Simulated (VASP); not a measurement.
VASP runs on ScB2Ir3 (space group P6/mmm) share one base input (LDA (Ceperley-Alder, Perdew-Zunger), plane waves, VASP's LDA PAW potentials (set 64)) and change the settings named in each case.

File POSCAR:
```
ScB2Ir3
1.0
  5.4296700000   0.0000000000   0.0000000000
 -2.7148350000   4.7022320000   0.0000000000
  0.0000000000   0.0000000000   3.0440100000
Sc B Ir
1 2 3
Cart
  0.0000000000   0.0000000000   1.5220050000
 -0.0000027148   3.1348229007   1.5220050000
  2.7148377148   1.5674090993   1.5220050000
 -1.3574175000   2.3511160000   0.0000000000
  2.7148350000   0.0000000000   0.0000000000
  1.3574175000   2.3511160000   0.0000000000
```

File KPOINTS:
```
Regular mesh
0
G
8 8 13
0 0 0
```

INCAR:
```
SYSTEM = ScB2Ir3
PREC = Accurate; ENCUT = 400; LREAL = F
LASPH = T
EDIFF = 1E-6; NELM = 100; ALGO = Normal
LMAXMIX = 6
ISMEAR = -1; SIGMA = 0.1
ISIF = 2
LWAVE = F; LCHARG = F
```

POTCAR, in this order: Sc_sv B Ir (LDA.64 set). Program: vasp_std.

```tsv
change	E(σ→0) (eV/atom)	pressure (GPa)	−TS (eV)
base run	-9.3748	-7.80	-0.0787
GGA = PS, POTCAR Sc_sv B Ir (PBE.64 set)	-8.9761	-3.63	-0.0759
GGA_COMPAT = .FALSE., LNONCOLLINEAR = .TRUE., LSORBIT = .TRUE., MAGMOM = 0.0 0.0 0.0 0.0 0.0 0.0 0.0 0.0 0.0 0.0 0.0 0.0 0.0 0.0 0.0 0.0 0.0 0.0, program vasp_ncl	-9.5511	-7.62	-0.0847
KPOINTS 2×2×3 Γ-centred mesh	-9.4390	-10.16	-0.1116
```
 Energies of different potentials or functionals have different zeros. At this cut-off the stress carries a Pulay error, which pulls relaxed volumes low.

The structure comes from a computed database's ScB2Ir3 entry (P6/mmm); how it stands against other phases isn't given here. The cell was not relaxed at this level, and it may have been scaled.
